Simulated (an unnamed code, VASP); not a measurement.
# NiCl2 (1T-NiCl2 monolayer) in two plane-wave programs, part 2 of 2

One calculation is typed for both programs; each brings its own data sets. How far apart do they land? Of the first pair: The structure shown is the start of the unnamed-code relaxation below; VASP solves that cell, so the two are compared at the walk's first step.

VASP 6.6.1 and the unnamed code.

So far: The starting structure; the unnamed code: relaxation, PBE with D3(BJ).

## 3. VASP: single point, PBE with D3(BJ), start cell, pair 1

Level of this step: PBE with D3(BJ), spin-polarised from a ferromagnetic start; plane waves and PAW (Cl, Ni) (VASP).

The same cell, functional, mesh and smearing now go to VASP, with its own data sets.

Lines of VASP's logs that name or quote its potential files are left out.

INCAR

```
SYSTEM = NiCl2
PREC = Accurate
ENCUT = 520
EDIFF = 1E-06
NELM = 200
ISMEAR = -1
SIGMA = 0.05
LREAL = .FALSE.
ALGO = Normal
GGA = PE
IVDW = 12
NBANDS = 21
ISPIN = 2
MAGMOM = 0.21 0.21 1.47
LASPH = .TRUE.
LMAXMIX = 4
LORBIT = 11
LWAVE = .FALSE.
LCHARG = .FALSE.
ISIF = 2
LDIPOL = .TRUE.
IDIPOL = 3
DIPOL = 0.5 0.5 0.5
LVHAR = .TRUE.
GGA_COMPAT = .FALSE.
NELMDL = -8
KPAR = 2
```

POSCAR

```
NiCl2
1.0
    3.5000000000      0.0000000000      0.0000000000
   -1.7500000000      3.0310890000      0.0000000000
    0.0000000000      0.0000000000     34.6288690000
Cl Ni
2 1
Direct
    0.6666666667      0.3333333333      0.4735932900
    0.3333333333      0.6666666667      0.5264067100
    0.0000000000      0.0000000000      0.5000000144
```

KPOINTS

```
Automatic mesh
0
Gamma
12 12 1
0 0 0
```

PAW data sets: Cl and Ni (PBE family, release 64).

Launch:

```bash
$ mpirun -np 2 vasp_std
```

Numbers of over 12 decimals in the logs are rounded to 6 here.

Log:

```text
[banner, memory and clock lines left out]
running    2 mpi-ranks, on    1 nodes
 distrk:  each k-point on    1 cores,    2 groups
 distr:  one band on    1 cores,    1 groups

 POSCAR found type information on POSCAR ClNi
 POSCAR found :  2 types and       3 ions
 LDA part: xc-table for (Slater+PW92), standard interpolation
 POSCAR, INCAR and KPOINTS ok, starting setup
 FFT: planning ... GRIDC
 FFT: planning ... GRID_SOFT
 FFT: planning ... GRID
 WAVECAR not read
 entering main loop
       N       E                     dE             d eps       ncg     rms          rms(c)
DAV:   1     0.202612947531E+03    0.20261E+03   -0.74965E+03  1612   0.790E+02
DAV:   2     0.247103275399E+02   -0.17790E+03   -0.16515E+03  2253   0.190E+02
DAV:   3    -0.935972001082E+01   -0.34070E+02   -0.33401E+02  2074   0.887E+01
DAV:   4    -0.105320090288E+02   -0.11723E+01   -0.11699E+01  2184   0.215E+01
DAV:   5    -0.105573696986E+02   -0.25361E-01   -0.25356E-01  2313   0.312E+00
DAV:   6    -0.105581309367E+02   -0.76124E-03   -0.76121E-03  2365   0.494E-01
DAV:   7    -0.105581662126E+02   -0.35276E-04   -0.35276E-04  2388   0.983E-02
DAV:   8    -0.105581676407E+02   -0.14282E-05   -0.14279E-05  2245   0.163E-02    0.199E+01
DAV:   9    -0.102975331100E+02    0.26063E+00   -0.21855E+01  2002   0.713E+01    0.199E+01
DAV:  10    -0.945620997091E+01    0.84132E+00   -0.48860E+00  1978   0.522E+01    0.926E+00
DAV:  11    -0.956369750882E+01   -0.10749E+00   -0.11909E+00  2210   0.142E+01    0.392E+00
DAV:  12    -0.946432321810E+01    0.99374E-01   -0.48767E-01  2147   0.145E+01    0.115E+00
DAV:  13    -0.946000354925E+01    0.43197E-02   -0.35665E-02  2001   0.252E+00    0.541E-01
DAV:  14    -0.945440741967E+01    0.55961E-02   -0.26988E-03  1829   0.344E-01    0.260E-01
[...]
DAV:  25    -0.949811719256E+01   -0.10400E-02   -0.50334E-06  1856   0.828E-03    0.449E-03
DAV:  26    -0.949853612050E+01   -0.41893E-03   -0.80388E-07  1744   0.556E-03    0.297E-03
DAV:  27    -0.949886264675E+01   -0.32653E-03   -0.21502E-07  1610   0.474E-03    0.258E-03
DAV:  28    -0.949911709667E+01   -0.25445E-03   -0.24357E-07  1661   0.401E-03    0.121E-03
DAV:  29    -0.949923116115E+01   -0.11406E-03   -0.14914E-07  1633   0.197E-03    0.513E-04
DAV:  30    -0.949926335205E+01   -0.32191E-04   -0.70874E-08  1670   0.126E-03    0.459E-04
DAV:  31    -0.949926590293E+01   -0.25509E-05   -0.84292E-09  1746   0.821E-04    0.230E-04
DAV:  32    -0.949926686995E+01   -0.96702E-06   -0.35839E-09  1635   0.301E-04
   1 F= -.10068237E+02 E0= -.10068108E+02  d E =-.258007E-03  mag=     1.9993
```

OUTCAR, selected parts (step 3):

```text
ion  position               nearest neighbor table
   1  0.667  0.333  0.474-   3 2.22   3 2.22   3 2.22
   2  0.333  0.667  0.526-   3 2.22   3 2.22   3 2.22
   3  0.000  0.000  0.500-   2 2.22   2 2.22   2 2.22   1 2.22   1 2.22   1 2.22

  LATTYP: Found a hexagonal cell.
 ALAT       =     3.5000000000
 C/A-ratio  =     9.8939625714

 Subroutine GETGRP returns: Found 12 space group operations
 (whereof 12 operations were pure point group operations)

The static configuration has the point symmetry D_3d.

 Found     19 irreducible k-points:

   k-points           NKPTS =     19   k-points in BZ     NKDIM =     19   number of bands    NBANDS=     21

   dimension x,y,z NGX =    28 NGY =   28 NGZ =  270
   dimension x,y,z NGXF=    56 NGYF=   56 NGZF=  540

   ENCUT  =  520.0 eV  38.22 Ry    6.18 a.u.   6.51  6.51 64.39*2*pi/ulx,y,z

   NELECT =      24.0000    total number of electrons

 k-points in reciprocal lattice and weights: Automatic mesh
   0.00000000  0.00000000  0.00000000       0.007
   0.08333333  0.00000000  0.00000000       0.042
   0.16666667  0.00000000  0.00000000       0.042
   0.25000000 -0.00000000  0.00000000       0.042
   0.33333333  0.00000000  0.00000000       0.042
   0.41666667  0.00000000  0.00000000       0.042
   0.50000000 -0.00000000  0.00000000       0.021
   0.08333333  0.08333333  0.00000000       0.042
   0.16666667  0.08333333  0.00000000       0.083
[...]
0.33333333  0.25000000  0.00000000       0.083
   0.33333333  0.33333333  0.00000000       0.014

 dipolmoment           0.000000      0.000000     -0.000002 electrons x Angstroem

 average (electrostatic) potential at core
       1-100.3122       2-100.3122       3 -96.0696

 E-fermi :  -3.8796

 spin component 1
 k-point     1 :       0.0000    0.0000    0.0000
  band No.  band energies     occupation
    ...
      9      -6.9327      1.00000
     10      -6.7854      1.00000
     11      -5.6659      1.00000
     12      -4.3725      0.99995
     13      -4.3725      0.99995
     14       0.4322      0.00000
     15       0.9991      0.00000
     16       1.5010      0.00000
     17       1.5394      0.00000
     18       1.7639      0.00000
    ...

 k-point     2 :       0.0833    0.0000    0.0000
  band No.  band energies     occupation
    ...
      9      -6.6146      1.00000
     10      -6.4749      1.00000
     11      -5.6563      1.00000
     12      -4.5222      1.00000
     13      -4.4017      0.99997
     14       0.6369      0.00000
     15       1.1088      0.00000
     16       1.6578      0.00000
     17       1.6808      0.00000
     18       1.8709      0.00000
    ...

 k-point     3 :       0.1667    0.0000    0.0000
  band No.  band energies     occupation
    ...
      9      -6.4285      1.00000
     10      -6.0846      1.00000
     11      -5.7523      1.00000
     12      -4.8861      1.00000
     13      -4.4304      0.99998
     14       1.1137      0.00000
     15       1.3865      0.00000
     16       1.8624      0.00000
     17       2.0077      0.00000
     18       2.1999      0.00000
    ...

 k-point     4 :       0.2500   -0.0000    0.0000
  band No.  band energies     occupation
    ...
      9      -6.4434      1.00000
     10      -6.0543      1.00000
     11      -5.7917      1.00000
     12      -5.1764      1.00000
     13      -4.3771      0.99995
     14       1.3398      0.00000
     15       1.8670      0.00000
     16       1.8888      0.00000
     17       2.5787      0.00000
     18       2.7286      0.00000
    ...

 k-point     5 :       0.3333    0.0000    0.0000
  band No.  band energies     occupation
    ...
      9      -6.5772      1.00000
     10      -6.3698      1.00000
     11      -5.9576      1.00000
     12      -5.0372      1.00000
     13      -4.2650      0.99955
     14       1.1547      0.00000
     15       2.2201      0.00000
     16       2.6315      0.00000
     17       3.3467      0.00000
     18       3.4341      0.00000
    ...

 k-point     6 :       0.4167    0.0000    0.0000
  band No.  band energies     occupation
    ...
      9      -6.7089      1.00000
     10      -6.4995      1.00000
     11      -6.3304      1.00000
     12      -4.8135      1.00000
     13      -4.1673      0.99684
     14       1.0446      0.00000
     15       2.5414      0.00000
     16       3.4826      0.00000
     17       3.8872      0.00000
     18       4.4008      0.00000
    ...

 Edisp (eV)   -0.56897

  Total       7.26481     7.26481     7.98393     0.00000     0.00000     0.00000
  in kB      31.68324    31.68324    34.81947     0.00000     0.00000     0.00000
  external pressure =       32.73 kB  Pullay stress =        0.00 kB

  energy-cutoff  :      520.00
  volume of cell :      367.37
      direct lattice vectors                 reciprocal lattice vectors
     3.500000000  0.000000000  0.000000000     0.285714286  0.164957215  0.000000000
    -1.750000000  3.031089000  0.000000000     0.000000000  0.329914430  0.000000000
     0.000000000  0.000000000 34.628869000     0.000000000  0.000000000  0.028877640

 POSITION                                       TOTAL-FORCE (eV/Angst)
 -----------------------------------------------------------------------------------
      1.75000      1.01036     16.40000        -0.000000     -0.000000     -4.379625
     -0.00000      2.02073     18.22887         0.000000      0.000000      4.379625
      0.00000      0.00000     17.31443         0.000000      0.000000      0.000000
 -----------------------------------------------------------------------------------
    total drift:                                0.000000     -0.000000     -0.000270

  FREE ENERGIE OF THE ION-ELECTRON SYSTEM (eV)
  ---------------------------------------------------
  free  energy   TOTEN  =       -10.0682365503 eV

  energy  without entropy=      -10.0679785431  energy(sigma->0) =      -10.06810755

 vacuum level on the upper side and lower side of the slab         1.514         1.514

 total charge
# of ion       s       p       d       tot
------------------------------------------
    1        1.611   3.565   0.000   5.175
    2        1.611   3.565   0.000   5.175
    3        0.420   0.568   8.368   9.356
--------------------------------------------------
tot          3.641   7.698   8.368  19.707

 magnetization (x)
# of ion       s       p       d       tot
------------------------------------------
    1        0.020   0.241   0.000   0.261
    2        0.020   0.241   0.000   0.261
    3       -0.006  -0.004   1.323   1.313
--------------------------------------------------
tot          0.033   0.479   1.323   1.836

[... 6 further parts left out ...]
```

The cell holds one magnetic atom, so no antiferromagnetic order fits into it.

## 4. Differences

Known differences besides the potentials themselves: VASP starts from the moments at which the unnamed code ended; the unnamed code cuts the interaction across the vacuum, VASP repeats the sheet with a dipole correction (LDIPOL); the data sets hold 32 valence electrons in the unnamed code (on its default PAW (the set named soft_2) files) and 24 in VASP; the cutoff is 420 eV in the unnamed code and 520 eV in VASP. Total energies have different zeros and are not compared.

Forces (eV/Å; atoms numbered as in POSCAR):

```csv
atom,"unnamed code x, y, z","VASP x, y, z"
Cl1,"0.000, 0.000, -4.395","0.000, 0.000, -4.380"
Cl2,"0.000, 0.000, 4.395","0.000, 0.000, 4.380"
Ni3,"0.000, 0.000, 0.000","0.000, 0.000, 0.000"
```

The forces differ by 7.1 meV/Å r.m.s., which is 0.3 % of the r.m.s. force of 2.065 eV/Å (both taken over all components). Moments aren't recorded for both runs of this pair, so they may hold unlike magnetic states. Where the cell holds vacuum, a pressure given here is an average over it and none of the material.

## 5. The unnamed code: relaxation, PBE with D3(BJ)

This run makes the geometry at which the two programs are then compared.

The structure compared here is the end of the unnamed-code relaxation.

This is the run of step 2 again, met here at its other cell.

## 6. VASP: single point, PBE with D3(BJ), relaxed cell, pair 2

The same cell, functional, mesh and smearing now go to VASP, with its own data sets.

INCAR is that of step 3.

POSCAR

```
NiCl2
1.0
    3.4522872836      0.0000000000      0.0000000000
   -1.7261436418      2.9897684888      0.0000000000
    0.0000000000      0.0000000000     34.6288692311
Cl Ni
2 1
Direct
    0.6666666667      0.3333333333      0.4619782582
    0.3333333333      0.6666666667      0.5380217418
    0.0000000000      0.0000000000      0.5000000000
```

KPOINTS is that of step 3.

Launch:

```bash
$ mpirun -np 2 vasp_std
```

Log:

```text
[... set-up lines as in an earlier step ...]
 entering main loop
       N       E                     dE             d eps       ncg     rms          rms(c)
DAV:   1     0.194612578297E+03    0.19461E+03   -0.74635E+03  1596   0.792E+02
DAV:   2     0.232370337520E+02   -0.17138E+03   -0.15803E+03  2209   0.188E+02
DAV:   3    -0.108213180414E+02   -0.34058E+02   -0.33393E+02  2127   0.864E+01
DAV:   4    -0.120073063155E+02   -0.11860E+01   -0.11832E+01  2153   0.208E+01
[...]
DAV:  32    -0.110412039482E+02   -0.17900E-05   -0.98977E-09  1792   0.586E-04    0.212E-04
DAV:  33    -0.110412050550E+02   -0.11068E-05   -0.65515E-09  1623   0.677E-04    0.887E-05
DAV:  34    -0.110412052515E+02   -0.19655E-06   -0.65260E-10  1676   0.366E-04
   1 F= -.11589073E+02 E0= -.11589073E+02  d E =-.128072E-05  mag=     2.0000
```

From OUTCAR (step 6):

```text
 Edisp (eV)   -0.54787

  Total      -0.02944    -0.02944    -0.03057    -0.00000     0.00000     0.00000
  in kB      -0.13196    -0.13196    -0.13701    -0.00000     0.00000     0.00000
  external pressure =       -0.13 kB  Pullay stress =        0.00 kB

 POSITION                                       TOTAL-FORCE (eV/Angst)
 -----------------------------------------------------------------------------------
      1.72614      0.99659     15.99778        -0.000000     -0.000000      0.002172
     -0.00000      1.99318     18.63108         0.000000      0.000000     -0.002172
      0.00000      0.00000     17.31443         0.000000      0.000000      0.000000
 -----------------------------------------------------------------------------------
    total drift:                                0.000000     -0.000000      0.000000

  FREE ENERGIE OF THE ION-ELECTRON SYSTEM (eV)
  ---------------------------------------------------
  free  energy   TOTEN  =       -11.5890732180 eV

  energy  without entropy=      -11.5890719372  energy(sigma->0) =      -11.58907258

 magnetization (x)
# of ion       s       p       d       tot
------------------------------------------
    1        0.011   0.203   0.000   0.215
    2        0.011   0.203   0.000   0.215
    3       -0.001  -0.002   1.451   1.448
--------------------------------------------------
tot          0.021   0.404   1.451   1.877

[... 1 part as in an earlier step ...]

[... 2 further parts left out ...]
[key lines of the parts left out:]
E-fermi :  -4.4603
```

## 7. Comparison

What differs besides the data sets and the points named for the pairs above, as far as they apply: the data sets hold 32 valence electrons in the unnamed code (on its default PAW (the set named soft_2) files) and 24 in VASP; site moments are counted in spheres of each program's own size. Total energies have different zeros and are not compared.

The two programs side by side:

| quantity | unnamed code | VASP | difference |
| --- | --- | --- | --- |
| total moment (μB) | 2.00 | 2.00 | 0.00 |
| moment on Ni3 (μB) | 1.47 | 1.45 | +0.03 |
| moment on Cl1 (μB) | 0.21 | 0.21 | 0.00 |
| moment on Cl2 (μB) | 0.21 | 0.21 | 0.00 |

Where the cell holds vacuum, a pressure given here is an average over it and none of the material.

## 8. Outcome

```json
{
 "r.m.s. force difference (single point, PBE with D3(BJ), start cell, pair 1)": "0.34 % of the r.m.s. force",
 "difference in total moment (single point, PBE with D3(BJ), relaxed cell, pair 2)": "0 μB"
}
```

What this shows: The r.m.s. force difference is 0.34 % of the r.m.s. force (single point, PBE with D3(BJ), start cell, pair 1), within the 3 % picked in this series as the mark of a large difference. The data sets hold unlike numbers of valence electrons (32 in the unnamed code and 24 in VASP), so part of the differences may come from the potentials. How closely two codes agree says nothing of how well the functional describes the real material.

[Lines on the potential files, build, host, timing and source positions are cut from VASP's logs without a mark.]

[Logs are printed without paths, hosts, clocks, repeated set-up lines and the standing remarks that a program may print on its own settings, such as how far it seeks lower states.]

[Hosts, paths, dates, database ids (printed as entryN), source tags and the programs' standing remarks are cut or masked in the printed files.]

[VASP runs that did not converge can be left out without a line of their own.]
